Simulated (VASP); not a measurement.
All values below come from PBE GGA with D3 dispersion (Becke-Johnson damping), VASP's PBE PAW potentials (set 64) (plane waves; VASP 6.6.1).

Input for VASP

**KPOINTS**
```
k-points along high-symmetry lines
10
Line-mode
Reciprocal
  0.000000   0.000000   0.000000 ! GAMMA
  0.500000   0.000000   0.000000 ! M

  0.500000   0.000000   0.000000 ! M
  0.333333   0.333333   0.000000 ! K

  0.333333   0.333333   0.000000 ! K
  0.000000   0.000000   0.000000 ! GAMMA

  0.000000   0.000000   0.000000 ! GAMMA
  0.000000   0.000000   0.500000 ! A

  0.000000   0.000000   0.500000 ! A
  0.500000   0.000000   0.500000 ! L

  0.500000   0.000000   0.500000 ! L
  0.333333   0.333333   0.500000 ! H

  0.333333   0.333333   0.500000 ! H
  0.000000   0.000000   0.500000 ! A

  0.500000   0.000000   0.500000 ! L
  0.500000   0.000000   0.000000 ! M

  0.333333   0.333333   0.500000 ! H
  0.333333   0.333333   0.000000 ! K
```

POSCAR:
```
MoSe2
12.7051640
  0.2578117629   0.0000000000   0.0000000000
 -0.1289058814   0.2232715728   0.0000000000
  0.0000000000   0.0000000000   0.9999999722
Se Mo
4 2
Cartesian
 -0.0000001289   0.1488477896   0.6180638422
  0.1289060104   0.0744237832   0.1180638561
 -0.0000001289   0.1488477896   0.8819361161
  0.1289060104   0.0744237832   0.3819361300
 -0.0000001289   0.1488477896   0.2499999930
  0.1289060104   0.0744237832   0.7499999791
```

**INCAR**
```
# general
SYSTEM   =  MoSe2
PREC     =  Accurate
ENCUT    =  400
LREAL    =  F
LASPH    =  T
ICHARG   =  11

# electronic loop
EDIFF    =  1E-7
NELM     =  100
ALGO     =  Normal
LMAXMIX  =  4

# smearing
ISMEAR   =  0
SIGMA    =  0.05

# functional
GGA      =  PE
IVDW     =  12

# output
LWAVE    =  F
LCHARG   =  F
LORBIT   =  11
```

POTCAR, in this order: Se Mo_sv (PBE.64 set). Program: vasp_std. Read from the step before: CHGCAR.

Output of the run:

### OSZICAR
```
       N       E                     dE             d eps       ncg     rms          rms(c)
DAV:   1     0.376539072850E+03    0.37654E+03   -0.26099E+04  6572   0.128E+03
DAV:   2    -0.179581890444E+02   -0.39450E+03   -0.38527E+03  6928   0.348E+02
DAV:   3    -0.383353762893E+02   -0.20377E+02   -0.20136E+02  7198   0.665E+01
DAV:   4    -0.387751153514E+02   -0.43974E+00   -0.43868E+00  6904   0.926E+00
DAV:   5    -0.387859120238E+02   -0.10797E-01   -0.10793E-01  7445   0.125E+00
DAV:   6    -0.387861480519E+02   -0.23603E-03   -0.23592E-03  6996   0.170E-01
DAV:   7    -0.387861548448E+02   -0.67929E-05   -0.67924E-05  7438   0.240E-02
DAV:   8    -0.387861550149E+02   -0.17002E-06   -0.17002E-06  5814   0.348E-03
DAV:   9    -0.387861550209E+02   -0.60008E-08   -0.59876E-08  4731   0.715E-04
   1 F= -.41670085E+02 E0= -.41670085E+02  d E =-.486447E-21
```

File OUTCAR:
```
 val. band max:        6.7679842968   @ k =   0.0000   0.0000   0.0000

 cond. band min:       7.4867404259   @ k =   0.1852   0.1852   0.0000



 k-point     1 :       0.0000    0.0000    0.0000
  band No.  band energies     occupation
      1     -54.4323      2.00000
      2     -54.4323      2.00000
      3     -28.6074      2.00000
      4     -28.6065      2.00000
      5     -28.4064      2.00000
      6     -28.4064      2.00000
      7     -28.4062      2.00000
      8     -28.4062      2.00000
      9      -8.1850      2.00000
     10      -7.8010      2.00000
     11      -7.2804      2.00000
     12      -6.7159      2.00000
     13       0.1430      2.00000
     14       1.4826      2.00000
     15       3.1761      2.00000
     16       4.2471      2.00000
     17       4.2472      2.00000
     18       4.2687      2.00000
     19       4.2687      2.00000
     20       5.2263      2.00000
     21       5.2264      2.00000
     22       5.2900      2.00000
     23       5.2901      2.00000
     24       5.5601      2.00000
     25       6.1021      2.00000
     26       6.7680      2.00000
     27       9.2288      0.00000
     28       9.2295      0.00000
     29       9.3207      0.00000
     30       9.3467      0.00000
     31       9.3656      0.00000

 k-point     2 :       0.0556    0.0000    0.0000
  band No.  band energies     occupation
      1     -54.4315      2.00000
      2     -54.4315      2.00000
      3     -28.6058      2.00000
      4     -28.6051      2.00000
      5     -28.4151      2.00000
      6     -28.4149      2.00000
      7     -28.4087      2.00000
      8     -28.4084      2.00000
      9      -8.1406      2.00000
     10      -7.7578      2.00000
     11      -7.2529      2.00000
     12      -6.6944      2.00000
     13       0.1976      2.00000
     14       1.5365      2.00000
     15       3.1279      2.00000
     16       4.1271      2.00000
     17       4.1556      2.00000
     18       4.2891      2.00000
...
```

The density is held fixed in this step, so its total energy and stress have no physical meaning.

The structure comes from a measured MoSe2 entry (P6_3/mmc) of the Crystallography Open Database, whose conditions weren't checked. It was relaxed first.
